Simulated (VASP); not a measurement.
Data:

```yaml
crystal:
  lattice:
    - [3.84013, 0.00000, 0.00000]
    - [-1.92006, 3.32565, 0.00000]
    - [0.00000, 0.00000, 5.04666]
  atoms:
    - { symbol: H, position: [0.33333, 0.66667, 0.17650] }
    - { symbol: H, position: [0.66667, 0.33333, 0.82350] }
    - { symbol: H, position: [0.66667, 0.33333, 0.67650] }
    - { symbol: H, position: [0.33333, 0.66667, 0.32350] }
```

Method: PBEsol GGA, VASP's PBE PAW potentials (set 64) (plane waves; VASP). Settings: 300 eV cut-off, 5×5×4 Γ-centred mesh, Gaussian smearing of 0.010 eV, potentials H.

**Question.** What does the run give for the energy per atom (σ→0), largest force?

**Answer.** 
```json
{
 "energy per atom (σ→0)": "-3.241 eV/atom",
 "largest_force": "0.626 eV/Å"
}
```

The structure comes from a computed database's H2 entry (P6_3/mmc); how it stands against other phases isn't given here. The cell was not relaxed at this level.
